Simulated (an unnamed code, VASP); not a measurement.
ScB2N3 in VASP and in the unnamed code

Contents of INCAR:

```
SYSTEM = ScB2N3
  ALGO = Normal
  EDIFF = 1E-7
  EDIFFG = -0.04
  ENCUT = 600
  GGA = PE
  IBRION = 2
  ISIF = 3
  ISMEAR = 0
  LASPH = .True.
  LCHARG = .False.
  LREAL = .False.
  LWAVE = .False.
  NELM = 100
  NSW = 90
  PREC = Accurate
  SIGMA = 0.1
```

The input KPOINTS:

```
k-points
0
Gamma
  6 6 6
  0 0 0
```

POSCAR

```
ScB2N3
1.0
    4.7079058400      0.0000000000      0.0000000000
   -2.3539529200      4.0771660500      0.0000000000
    0.0000000000      0.0000000000      3.6227300900
Sc B N
1 2 3
Direct
    0.0000000000      0.0000000000      0.0000000000
    0.6666666700      0.3333333300      0.0000000000
    0.3333333300      0.6666666700      0.0000000000
    0.0000000000      0.5000000000      0.5000000000
    0.5000000000      0.5000000000      0.5000000000
    0.5000000000      0.0000000000      0.5000000000
```

Input for the unnamed code:

```yaml
crystal:
  lattice:
    - [4.70790584, 0.0, 0.0]
    - [-2.35395292, 4.07716605, 0.0]
    - [0.0, 0.0, 3.62273009]
  atoms:
    - { symbol: Sc, position: [0.0, 0.0, 0.0] }
    - { symbol: B, position: [0.66666667, 0.33333333, 0.0] }
    - { symbol: B, position: [0.33333333, 0.66666667, 0.0] }
    - { symbol: "N", position: [0.0, 0.5, 0.5] }
    - { symbol: "N", position: [0.5, 0.5, 0.5] }
    - { symbol: "N", position: [0.5, 0.0, 0.5] }
basis:
  ecutwfc: 420
kpoints:
  mp_grid: { grid: [6, 6, 6] }
hamiltonian:
  xc: pbe
scf:
  occupations: { method: gaussian, width: 0.1 }
  lower_state_search: "off"
output:
  forces: true
  stress: true
  eigenvalues: true
relax:
  adjacent_minimum: "off"
  f_tol: 0.04
  max_steps: 70
  cell: { stress_tol: 0.4 }
```

Change from the starting cell: species swapped into the LaMn2Ni3 type (P6/mmm, No. 191).

Alike in both runs: task relaxation of cell and atoms; functional PBE; k mesh 6 × 6 × 6; occupations gaussian, width 0.1 eV; no spin polarisation.

|  | VASP | unnamed code |
| --- | --- | --- |
| version | VASP 6.6.1 | unnamed code |
| potentials or method | VASP PAW PBE potentials, release 64 (Sc_sv, B, N) | scalar-relativistic, plane waves, PAW |
| plane-wave cutoff (eV) | 600 | 420 |
| valence electrons in the cell | 32 | 32 |

```csv
,VASP,unnamed code,unnamed code less VASP
"gap on the k mesh at the Fermi level, each at its own relaxed structure (eV)",none,none,-
relaxed volume (Å³/atom),7.75,7.75,+0.003
relaxed cell length with the largest relative difference (Å),2.396,2.395,-0.0014
energy change over the relaxation (meV/atom),-1230,-1230,-0.4
```

A gap of «none» marks a metal or a gap that the smearing closes.

Caveats: the volume moved by over 15 % (VASP).

Time and hardware:

- unnamed code: 75 s of wall time on 1 thread of an Arm Neoverse N1, started by `dft run input.yaml --threads 1 --pin off --max-ram 2560MiB --backend cpu --events-out ev --progress --plain --runs-dir out`.

Each time is that of a single run on a shared host, so it is rough. The unnamed code's time covers its whole relaxation, of 14 steps. The unnamed code was a development build.
